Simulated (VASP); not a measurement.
VASP runs on Rh (fcc) share one base input (PBE GGA, plane waves, VASP's PBE PAW potentials (set 64)) and change the settings named in each case.

KPOINTS:
```
Automatic mesh
0
gamma
 15 15 15
```

**POSCAR**
```
Rh
1
    0.0000000000     1.9285270000     1.8847810000
    1.8717380000     0.0000000000     1.8847810000
    1.8717380000     1.9285270000     0.0000000000
Rh
1
Direct
  0.0000000000   0.0000000000   0.0000000000
```

### INCAR
```
SYSTEM = Rh
PREC = Accurate
ENCUT = 400
EDIFF = 1E-6
NELM = 100
ALGO = Normal
LREAL = .FALSE.
LASPH = .TRUE.
ISMEAR = 1
SIGMA = 0.1
GGA = PE
LMAXMIX = 4
LWAVE = .FALSE.
LCHARG = .FALSE.
ISIF = 2
```

POTCAR, in this order: Rh_pv (PBE.64 set). Program: vasp_std.

| change | E(σ→0) (eV/atom) | pressure (GPa) | −TS (eV) | irreducible k-points |
|---|---|---|---|---|
| base run | -7.2390 | 7.58 | -0.0002 | 512 |
| KPOINTS 1×1×1 Γ-centred mesh | -12.2164 | 46.10 | -0.0388 | 1 |
| KPOINTS 4×4×4 Γ-centred mesh | -7.6828 | 0.52 | 0.0002 | 18 |
| KPOINTS 11×11×11 Γ-centred mesh | -7.2288 | 7.97 | -0.0018 | 216 |
| KPOINTS 18×18×18 Γ-centred mesh | -7.2388 | 7.60 | -0.0002 | 865 |
| KPOINTS 19×19×19 Γ-centred mesh | -7.2394 | 7.60 | -0.0001 | 1000 |
| KPOINTS 20×20×20 Γ-centred mesh | -7.2405 | 7.60 | 0.0000 | 1166 |

Left out are runs that ran out of time, are held back, or changed the cell or the kind of run, fixed moments of cells without a moment, rows past the twelfth, gaps on odd meshes, pressures of charged cells and columns that move by less than the noise.

The compound is Rh in the fcc structure. The cell was not relaxed at this level, it is distorted from the ideal structure.
